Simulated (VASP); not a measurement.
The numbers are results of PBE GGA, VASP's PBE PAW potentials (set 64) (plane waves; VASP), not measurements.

VASP input:

### INCAR
```
# general
SYSTEM   =  Fe2O3
PREC     =  Accurate
ENCUT    =  400
LREAL    =  F
LASPH    =  T

# electronic loop
EDIFF    =  1E-6
NELM     =  100
ALGO     =  Normal
LMAXMIX  =  4

# smearing
ISMEAR   =  0
SIGMA    =  0.05

# functional
GGA      =  PE

# spin
ISPIN    =  2

# ions
ISIF     =  2

# output
LWAVE    =  F
LCHARG   =  F
LORBIT   =  11
```

### POSCAR
```
Fe2O3
1
    2.5077610000     1.4478560000     4.5225620000
   -2.5077610000     1.4478560000     4.5225620000
    0.0000000000    -2.8957130000     4.5225620000
Fe O
4 6
Direct
  0.8548200000   0.8548200000   0.8548200000
  0.1451800000   0.1451800000   0.1451800000
  0.6451800000   0.6451800000   0.6451800000
  0.3548200000   0.3548200000   0.3548200000
  0.4446000000   0.7500000000   0.0554000000
  0.5554000000   0.2500000000   0.9446000000
  0.0554000000   0.4446000000   0.7500000000
  0.9446000000   0.5554000000   0.2500000000
  0.7500000000   0.0554000000   0.4446000000
  0.2500000000   0.9446000000   0.5554000000
```

**KPOINTS**
```
Regular mesh
0
G
  1 1 1
0.5 0.5 0.5
```

POTCAR, in this order: Fe O (PBE.64 set). Program: vasp_std. The INCAR's line for the spin-polarised start is left out here.

The run wrote:

File OUTCAR:
```
 ion  position               nearest neighbor table
   1  0.855  0.855  0.855-  10 1.94   8 1.94   6 1.94   5 2.09   9 2.09   7 2.09   3 2.84   2 2.95
                             2 2.95   2 2.95
   2  0.145  0.145  0.145-   9 1.94   7 1.94   5 1.94   6 2.09  10 2.09   8 2.09   4 2.84   1 2.95
                             1 2.95   1 2.95
   3  0.645  0.645  0.645-   6 1.94   8 1.94  10 1.94   9 2.09   5 2.09   7 2.09   1 2.84   4 2.95
                             4 2.95   4 2.95
   4  0.355  0.355  0.355-   5 1.94   7 1.94   9 1.94  10 2.09   6 2.09   8 2.09   2 2.84   3 2.95
                             3 2.95   3 2.95
   5  0.445  0.750  0.055-   4 1.94   2 1.94   1 2.09   3 2.09
   6  0.555  0.250  0.945-   3 1.94   1 1.94   2 2.09   4 2.09
   7  0.055  0.445  0.750-   2 1.94   4 1.94   3 2.09   1 2.09
   8  0.945  0.555  0.250-   1 1.94   3 1.94   2 2.09   4 2.09
   9  0.750  0.055  0.445-   2 1.94   4 1.94   3 2.09   1 2.09
  10  0.250  0.945  0.555-   1 1.94   3 1.94   4 2.09   2 2.09
  LATTYP: Found a trigonal (rhomboedric) cell.
 ALAT       =     5.3701693897
 COS(alpha) =     0.5638596032
 Subroutine PRICEL returns:
 Original cell was already a primitive cell.
 Subroutine GETGRP returns: Found 12 space group operations
The static configuration has the point symmetry S_6 .
 The point group associated with its full space group is D_3d.
The dynamic configuration has the point symmetry S_6 .
The overall configuration has the point symmetry S_6 .
 Subroutine INISYM returns: Found 12 space group operations
 Subroutine IBZKPT returns following result:
 Found      1 irreducible k-points:

 Following reciprocal coordinates:
            Coordinates               Weight
  0.500000  0.500000  0.500000      1.000000
   k-points           NKPTS =      1   k-points in BZ     NKDIM =      1   number of bands    NBANDS=     48
   number of dos      NEDOS =    301   number of ions     NIONS =     10
   total plane-waves  NPLWV =  46656
   dimension x,y,z NGX =    36 NGY =   36 NGZ =   36
   dimension x,y,z NGXF=    72 NGYF=   72 NGZF=   72
   ions per type =               4   6
   PREC   = accura    normal or accurate (medium, high low for compatibility)
   ISTART =      0    job   : 0-new  1-cont  2-samecut
   ICHARG =      2    charge: 1-file 2-atom 10-const
   ISPIN  =      2    spin polarized calculation?
   LNONCOLLINEAR =      F non collinear calculations
   LSORBIT =      F    spin-orbit coupling
   INIWAV =      1    electr: 0-lowe 1-rand  2-diag
   ENCUT  =  400.0 eV  29.40 Ry    5.42 a.u.   8.76  8.76  8.76*2*pi/ulx,y,z
   NELM   =    100;   NELMIN=  2; NELMDL= -5     # of ELM steps
   EDIFF  = 0.1E-05   stopping-criterion for ELM
   LREAL  =      F    real-space projection
   NLSPLINE    = F    spline interpolate recip. space projectors
   LMAXMIX     =    4 max onsite mixed and CHGCAR
   VOSKOWN=      0    Vosko Wilk Nusair interpolation
   EDIFFG = 0.1E-04   stopping-criterion for IOM
   NSW    =      0    number of steps for IOM
   NBLOCK =      1;   KBLOCK =      1    inner block; outer block
   IBRION =     -1    ionic relax: 0-MD 1-quasi-New 2-CG
   NFREE  =      0    steps in history (QN), initial steepest desc. (CG)
   ISIF   =      2    stress and relaxation
   ISYM   =      2    0-nonsym 1-usesym 2-fastsym
   TEIN   =    0.0    initial temperature
   TEBEG  =    0.0;   TEEND  =   0.0 temperature during run
   SMASS  =  -3.00    Nose mass-parameter (am)
   PSTRESS=    0.0 pullay stress
   NELECT =      68.0000    total number of electrons
   EFERMI =   0.00;   METHOD = LEGACY
   ISMEAR =     0;   SIGMA  =   0.05  broadening in eV -4-tet -1-fermi 0-gaus
   IALGO  =     38    algorithm
   LDIAG  =      T    sub-space diagonalisation (order eigenvalues)
   IMIX   =      4    mixing-type and parameters
     AMIX     =   0.40;   BMIX     =  1.00
     AMIX_MAG =   1.60;   BMIX_MAG =  1.00
     AMIN     =   0.10
   GGA     = PE    functional components
   VOSKOWN =     0    Vosko Wilk Nusair interpolation
   LHFCALC =     F    Hartree Fock is set to
...
```

OSZICAR:
```
       N       E                     dE             d eps       ncg     rms          rms(c)
DAV:   1     0.712810722397E+03    0.71281E+03   -0.27086E+04   192   0.139E+03
DAV:   2     0.312667798759E+02   -0.68154E+03   -0.62734E+03   192   0.397E+02
DAV:   3    -0.906390515843E+02   -0.12191E+03   -0.11076E+03   240   0.179E+02
DAV:   4    -0.962084149736E+02   -0.55694E+01   -0.55517E+01   216   0.415E+01
DAV:   5    -0.963942443558E+02   -0.18583E+00   -0.18564E+00   240   0.696E+00    0.516E+01
DAV:   6    -0.808375174542E+02    0.15557E+02   -0.14127E+02   272   0.124E+02    0.587E+01
DAV:   7    -0.744161724924E+02    0.64213E+01   -0.34947E+01   280   0.983E+01    0.339E+01
DAV:   8    -0.739648888065E+02    0.45128E+00   -0.80790E+00   288   0.286E+01    0.208E+01
DAV:   9    -0.764830122989E+02   -0.25181E+01   -0.10575E+01   320   0.588E+01    0.537E+01
DAV:  10    -0.741990751992E+02    0.22839E+01   -0.25746E+00   280   0.254E+01    0.379E+01
DAV:  11    -0.741322718367E+02    0.66803E-01   -0.69071E-01   304   0.734E+00    0.341E+01
DAV:  12    -0.746910029704E+02   -0.55873E+00   -0.21045E+00   312   0.114E+01    0.194E+01
DAV:  13    -0.745104431534E+02    0.18056E+00   -0.28874E-01   264   0.523E+00    0.184E+01
DAV:  14    -0.746709500528E+02   -0.16051E+00   -0.45030E-02   200   0.175E+00    0.179E+01
DAV:  15    -0.739801249533E+02    0.69083E+00   -0.57275E-01   296   0.124E+01    0.167E+01
DAV:  16    -0.736791542960E+02    0.30097E+00   -0.10237E-01   248   0.281E+00    0.191E+01
DAV:  17    -0.741070911765E+02   -0.42794E+00   -0.32912E-01   320   0.813E+00    0.107E+01
DAV:  18    -0.742315959782E+02   -0.12450E+00   -0.11784E-01   288   0.285E+00    0.734E+00
DAV:  19    -0.742929897832E+02   -0.61394E-01   -0.15332E-02   280   0.177E+00    0.522E+00
DAV:  20    -0.743238759116E+02   -0.30886E-01   -0.50091E-02   288   0.320E+00    0.170E+00
DAV:  21    -0.743280826028E+02   -0.42067E-02   -0.28027E-02   296   0.139E+00    0.265E-01
DAV:  22    -0.743286880674E+02   -0.60546E-03   -0.30083E-03   248   0.387E-01    0.364E-01
DAV:  23    -0.743287356691E+02   -0.47602E-04   -0.75330E-04   296   0.422E-01    0.858E-02
DAV:  24    -0.743287675906E+02   -0.31921E-04   -0.15012E-04   224   0.785E-02    0.629E-02
DAV:  25    -0.743287557255E+02    0.11865E-04   -0.50074E-05   296   0.958E-02    0.696E-02
DAV:  26    -0.743287719466E+02   -0.16221E-04   -0.14327E-05   248   0.513E-02    0.701E-03
DAV:  27    -0.743287721684E+02   -0.22177E-06   -0.11381E-06   112   0.741E-03
   1 F= -.74328772E+02 E0= -.74328772E+02  d E =-.225728E-10  mag=    11.9995
```

File OUTCAR:
```
------------------------ aborting loop because EDIFF is reached ----------------------------------------
  FORCE on cell =-STRESS in cart. coord.  units (eV):
  Direction    XX          YY          ZZ          XY          YZ          ZX
  --------------------------------------------------------------------------------------
  Total       -6.8745550     -6.8745535     -3.9442248      0.0000000      0.0000003      0.0000000
  in kB     -111.7912408   -111.7912169    -64.1393937      0.0000000      0.0000047      0.0000000
  external PRESSURE =     -95.9072838 kB  Pullay stress =       0.0000000 kB
  volume of cell :       98.53
      direct lattice vectors                 reciprocal lattice vectors
     2.507761000  1.447856000  4.522562000     0.199381041  0.115112710  0.073704544
    -2.507761000  1.447856000  4.522562000    -0.199381041  0.115112710  0.073704544
     0.000000000 -2.895713000  4.522562000     0.000000000 -0.230225421  0.073704519
 POSITION                                       TOTAL-FORCE (eV/Angst)
 -----------------------------------------------------------------------------------
      0.00000     -0.00000     11.59793         0.000000     -0.000000      1.467228
      0.00000     -0.00000      1.96976         0.000000      0.000000     -1.467228
      0.00000     -0.00000      8.75360         0.000000      0.000000     -1.467228
      0.00000     -0.00000      4.81409         0.000000     -0.000000      1.467228
     -0.76587      1.56919      5.65320        -0.527363     -0.913419      0.000000
      0.76587     -1.56919      7.91448         0.527363      0.913419      0.000000
     -0.97602     -1.44786      5.65320         1.054726      0.000000     -0.000000
      0.97602      1.44786      7.91448        -1.054726      0.000000      0.000000
      1.74189     -0.12133      5.65320        -0.527363      0.913419      0.000000
     -1.74189      0.12133      7.91448         0.527363     -0.913419      0.000000
 -----------------------------------------------------------------------------------
    total drift:                                0.000000     -0.000000     -0.000000
  FREE ENERGIE OF THE ION-ELECTRON SYSTEM (eV)
  ---------------------------------------------------
  free  energy   TOTEN  =       -74.3287721684 eV

  energy  without entropy=      -74.3287721684  energy(sigma->0) =      -74.32877217

 total charge

# of ion       s       p       d       tot
------------------------------------------
    1        0.370   0.532   6.070   6.971
    2        0.370   0.532   6.070   6.971
    3        0.370   0.532   6.070   6.971
    4        0.370   0.532   6.070   6.971
    5        1.607   3.403   0.000   5.010
    6        1.607   3.403   0.000   5.010
    7        1.607   3.403   0.000   5.010
    8        1.607   3.403   0.000   5.010
    9        1.607   3.403   0.000   5.010
   10        1.607   3.403   0.000   5.010
--------------------------------------------------
tot         11.122  22.547  24.279  57.948

 magnetization (x)

# of ion       s       p       d       tot
------------------------------------------
    1        0.024   0.035   2.701   2.760
    2        0.024   0.035   2.701   2.760
    3        0.024   0.035   2.701   2.760
    4        0.024   0.035   2.701   2.760
    5        0.020   0.077   0.000   0.096
    6        0.020   0.077   0.000   0.096
    7        0.020   0.077   0.000   0.096
    8        0.020   0.077   0.000   0.096
    9        0.020   0.077   0.000   0.096
   10        0.020   0.077   0.000   0.096
--------------------------------------------------
tot          0.214   0.601  10.805  11.620
```
(Selected blocks of OUTCAR.)

At this cut-off the stress carries a Pulay error, which pulls relaxed volumes low. The run has a spin-polarised start. Other spin orders were not tried in this run. It ended ferromagnetic with about 12 μB per cell of four Fe, well below high-spin Fe³⁺. Real hematite (this structure) is a high-spin antiferromagnet, so the energy, forces and stress here are not those of its ground state.

The structure comes from a computed database's Fe2O3 entry; how it stands against other phases isn't given here. The cell was not relaxed at this level. The k-mesh is coarse (spacing up to 1.52 per Å, 2π included), so the numbers may not be converged in it. The run is one of a series of settings (KPOINTS 1×1×1 Γ-centred mesh shifted by (0.5, 0.5, 0.5) against the base run), some of them coarse on purpose.
